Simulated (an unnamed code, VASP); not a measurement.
# SiSe2: VASP beside the unnamed code

One calculation is typed for both programs; each brings its own data sets. How far apart do they land? The cell is taken from a series of runs on this material, whose earlier steps may have relaxed, scaled, displaced or heated it; both programs get it as it stands.

Main program and level: unnamed code; plane waves, with VASP 6.6.1 beside it; PBE.

**1. The starting structure**

The cell holds 3 atoms: 1 Si and 2 Se. Cell: a = 3.367 Å, b = 3.367 Å, c = 30.460 Å, α = 90.0°, β = 90.0°, γ = 120.0°. Vacuum lies along c.

Coordinates:

```cif
data_structure
_symmetry_space_group_name_H-M 'P 1'
_symmetry_Int_Tables_number 1
_cell_length_a 3.3672
_cell_length_b 3.3672
_cell_length_c 30.4600
_cell_angle_alpha 90.000
_cell_angle_beta 90.000
_cell_angle_gamma 120.000
_cell_volume 299.09
loop_
_atom_site_label
_atom_site_type_symbol
_atom_site_fract_x
_atom_site_fract_y
_atom_site_fract_z
_atom_site_occupancy
Si1 Si 0.33333 0.66667 0.32830 1
Se2 Se 0.66667 0.33333 0.38102 1
Se3 Se 0.66667 0.33333 0.27558 1
```

**2. The unnamed code: zone-centre phonons, PBE**

The unnamed code runs on its PAW soft_1 files.

Second derivatives magnify differences that forces hide, and they need a tight electronic threshold.

Input file input.yaml:

```yaml
crystal:
  lattice:
    - [3.3671954285, 0.0, 0.0]
    - [-1.6835977143, 2.9160767806, 0.0]
    - [0.0, 0.0, 30.46]
  atoms:
    - { symbol: Si, position: [0.3333333333, 0.6666666667, 0.3282994091] }
    - { symbol: Se, position: [0.6666666667, 0.3333333333, 0.3810185543] }
    - { symbol: Se, position: [0.6666666667, 0.3333333333, 0.2755802639] }
  periodic: [true, true, false]
kpoints:
  mp_grid: { grid: [15, 15, 1] }
hamiltonian:
  xc: pbe
  pseudopotentials: { kind: paw, paw: { folder: soft_1 } }
scf:
  occupations: { method: methfessel_paxton, width: 0.2 }
output:
  eigenvalues: true
phonons:
  method: dfpt
```

On the command line:

```
$ dft run input.yaml --threads 4 --pin off --max-ram 16384MiB --backend cpu --events-out ev --progress --plain --runs-dir out
```

Numbers of over 12 decimals in the logs are rounded to 6 here.

The log of the run:

```text
Warning: crystal.symmetry: narrowed to the stabiliser of the run's FFT grids — unitary ops 12 → 6. A phonons.method: dfpt run fills in the rows of the dynamical matrix that it does not solve by its symmetry operations, which is exact only for operations that map its FFT grids onto themselves: filled in by any other, the frequencies could depend on the order in which like atoms are typed, or, by more than the grids' own error, on where the crystal sits among the grids' points. Excluded: 6 operations. The run can therefore solve more perturbations, solve them on more k-points, or both, and cost more. [rest of the remark cut]
Engine: dft, aarch64-unknown-linux-gnu
Pseudopotentials: kind: paw
Pseudopotential: Si, paw, valence charge 4, recommended cutoff 420 eV (normal), soft_1/Si.paw
Pseudopotential: Se, paw, valence charge 16, recommended cutoff 420 eV (normal), soft_1/Se.paw
Functional definition: PBE
  parameter kappa = 0.804
  parameter beta = 0.066725
  exchange = pbe_x(kappa = kappa, mu = beta*pi^2/3)
  correlation = pbe_c(beta = beta)
Crystal: 3 atoms, lattice volume = 299.087 Å³
Basis set: ecut = 420 eV, 5897 PW (Γ), exchange–correlation on 48×48×432 points (8 copies of the dense FFT grid, shifted against one another)
Bands: 22, of which v1, the nominal top of the filled ones, is band 18 counted from 1 (17 counted from 0)
Symmetry: 12 space group operations
k-points: 64 of 225 (irreducible under 2 space group operations, time reversal used)
Non-local potential: Si, projectors of the file, l = 0: 2, l = 1: 2, l = 2: 1
Non-local potential: Se, projectors of the file, l = 0: 2, l = 1: 2, l = 2: 3, l = 3: 1
PAW form: soft (Blöchl's): semilocal exchange-correlation on the pseudo side does not see the compensation charge
PAW one-centre angular grid: Si, 110 points (default); XC on 64 Gauss nodes
PAW one-centre angular grid: Se, 590 points (default); XC on 64 Gauss nodes
Initial density: superposition of atomic densities (neutral atoms: chi_scale 0, normalization atom)
Initial wavefunctions: pseudopotential atomic-orbital guess
Functional: x = pbe(κ = 0.804, μ = 0.219515), c = pbe(β = 0.066725)
iter 1 solved again at ethr=1.73e-3 eV; its pass at ethr=3.10e-3 eV (dr2=6.22e-1 eV) is discarded
SCF iter   1: F=—  HF=-11573.895934 eV  |F-HF|=—  |Δ(HF+E_count)|=         —  Δρ=1.40e-2  dr2=6.25e-1  ethr=1.73e-3  ⟨swp⟩=1.5  Hψ=12096  notcnv=0
preconditioner: auto → LDOS  [metal: Δε(μ)=0.034 eV  Ē_g=9.623 eV  σ=0.200 eV  W_gap=0.14  n_scr=18 (ndim 8)  ℏωp=8.6 eV  f_vac=0.762  D(μ)=1.41/eV (n_scr^D=8)  β→1.0]
SCF iter   2: F=—  HF=-11573.772675 eV  |F-HF|=—  |Δ(HF+E_count)|=   1.23e-1  S|Δr|=    0.00e0  Δρ=4.79e-3  dr2=1.44e-1  ethr=1.73e-3  ⟨swp⟩=3.5  Hψ=3109  notcnv=0
SCF iter   3: F=—  HF=-11573.744813 eV  |F-HF|=—  |Δ(HF+E_count)|=   2.79e-2  S|Δr|=    0.00e0  Δρ=1.67e-3  dr2=1.88e-2  ethr=3.99e-4  ⟨swp⟩=3.7  Hψ=3213  notcnv=0
SCF iter   4: F=—  HF=-11573.740034 eV  |F-HF|=—  |Δ(HF+E_count)|=   4.78e-3  S|Δr|=    0.00e0  Δρ=4.15e-4  dr2=9.69e-4  ethr=5.23e-5  ⟨swp⟩=2.8  Hψ=2167  notcnv=0
SCF iter   5: F=—  HF=-11573.739870 eV  |F-HF|=—  |Δ(HF+E_count)|=   1.64e-4  S|Δr|=    0.00e0  Δρ=7.84e-5  dr2=4.76e-5  ethr=2.69e-6  ⟨swp⟩=3.6  Hψ=3104  notcnv=0
SCF iter   6: F=—  HF=-11573.739870 eV  |F-HF|=—  |Δ(HF+E_count)|=   7.97e-7  S|Δr|=    0.00e0  Δρ=2.45e-5  dr2=2.90e-6  ethr=1.32e-7  ⟨swp⟩=3.8  Hψ=3125  notcnv=0
SCF iter   7: F=—  HF=-11573.739874 eV  |F-HF|=—  |Δ(HF+E_count)|=   4.76e-6  S|Δr|=    0.00e0  Δρ=4.77e-6  dr2=1.04e-7  ethr=8.04e-9  ⟨swp⟩=3.0  Hψ=3034  notcnv=0
SCF iter   8: F=—  HF=-11573.739875 eV  |F-HF|=—  |Δ(HF+E_count)|=   1.55e-7  S|Δr|=    0.00e0  Δρ=1.17e-6  dr2=2.30e-9  ethr=2.88e-10  ⟨swp⟩=3.0  Hψ=3074  notcnv=0
SCF iter   9: F=—  HF=-11573.739875 eV  |F-HF|=—  |Δ(HF+E_count)|=   3.73e-8  S|Δr|=    0.00e0  Δρ=2.88e-7  dr2=4.69e-10  ethr=6.40e-12  ⟨swp⟩=3.4  Hψ=3224  notcnv=0
SCF iter  10: F=-11573.739875 eV  HF=-11573.739875 eV  |F-HF|=3.67e-10  |Δ(HF+E_count)|=   1.50e-9  S|Δr|=    0.00e0  Δρ=5.01e-8  dr2=9.48e-12  ethr=1.00e-12  ⟨swp⟩=12.9  Hψ=12203  notcnv=0
SCF 1 converged in 10 iterations: F = -11573.739875 eV  dr2 = 9.48e-12
  greatest PAW one-centre occupation: 1.000 electrons in one spin orbital (limit 2), on the Se atom at site 1 (counted from 0), in its partial waves of l = 2
DFPT response loops at Γ: preconditioner auto → none (partly filled bands, converged f_vac=0.764); β = 0.50; Broyden in place of MSR1
SCF converged after 10 iterations
Stability not checked: this state was not tested for a lower state beside it, because cold or Methfessel-Paxton smearing, or corrected tetrahedra, fill the levels in a way that the test cannot read (fill_not_monotonic; see scf.lower_state_search)
Free energy (F): -11573.739875 eV
Harris-Foulkes:  -11573.739875 eV  (|F-HF|=3.67e-10)
Internal energy: -11573.734794 eV  (E = F + TS)
E sigma→0 (E₀):  -11573.738604 eV
Entropy (-TS):   -0.005081 eV (-1.694 meV/atom)
Fermi energy:    -5.091267 eV
Step filling:    the computed levels leave a gap of 0.0000 eV = 0.0 smearing widths at the electron count; against every level under it full and every level over it empty, smearing changes F+E_penalty+E_count by -3.399 meV and its σ→0 estimate by -2.129 meV
--- Per-component energies (eV) ---
  E_band       = -1236.891640
  E_kinetic    = 263.949693
  E_local      = -74498.102464  (includes V_loc(G=0)·N_el)
  E_nonlocal   = -687.348890
  E_hartree    = 37145.804651
  E_xc         = -227.090261
  E_vxc        = -229.157954  (∫ρ·V_xc dr)
  E_paw        = -4771.317231  (= ΣΔE_a)
  E_vpaw       = -377.840661  (= ΣTr[D̂ρ^β])
  E_aug_tail   = -0.000695  (compensation charges beyond the density's cutoff)
  E_ewald      = 31200.370403
  E_smearing   = -0.005081  (= −TS)
  E_closure    = -0.000000  (closes the sum)
  Σ components = -11573.739875   (vs F -11573.739875, Δ=0.00e0)
--- Band table (eV; the first three rows and the last of 64) ---
  k-point 0: bands = [... 14 lower, -5.8703, -5.8703, -4.5299, -4.5299, -3.6500, -1.3734, -1.3734, -0.8378]
  k-point 1: bands = [... 14 lower, -6.5224, -6.0120, -4.9880, -4.6177, -3.2721, -1.5580 (-1.5580°), -1.2009, -0.6294]
  k-point 2: bands = [... 14 lower, -7.7311, -6.3604, -5.9739, -4.8497, -3.0159, -1.8040, -0.8007, -0.2780]
  k-point 63: bands = [... 14 lower, -9.9313, -9.5876, -7.4881, -6.1812, -4.2407, -2.2726, -0.2239, 0.1482]
  ° read free of the cell's end (the report's vacuum.weakly_bound_levels)
--- Phonons (Γ-DFPT): 6 representative perturbations + reference, on 64 of 225 k-points (Σ response iterations 23) ---
  ASR residual: 1.914e-5 → 0.000e0 eV/Å²; symmetrization residual: 3.148e-6 eV/Å²
  The last average, over the group as it would stand without the narrowing to the FFT grids, took up to 1.106e-6 eV/Å² of the zone centre's force constants
  ASR residual per site (eV/Å²): 5.47e-6 1.91e-5 1.46e-5
  Γ frequencies (cm⁻¹): -89.66 -89.66 0.00 0.00 0.00 201.15 215.18 215.18 343.07
  non-analytic LO–TO correction: not included (Born effective charges unavailable; polar crystals: no LO–TO splitting at Γ)
```

Wall time 79 s (4 threads of Arm Neoverse V1, shared host); peak memory 1.7 GiB.

(Continued in part 2 of 2.)

[Lines on the potential files, build, host, timing and source positions are cut from VASP's logs without a mark.]

[Logs are printed without paths, hosts, clocks, repeated set-up lines and the standing remarks that a program may print on its own settings, such as how far it seeks lower states.]

[Hosts, paths, dates, database ids (printed as entryN), source tags and the programs' standing remarks are cut or masked in the printed files.]

[VASP runs that did not converge can be left out without a line of their own.]
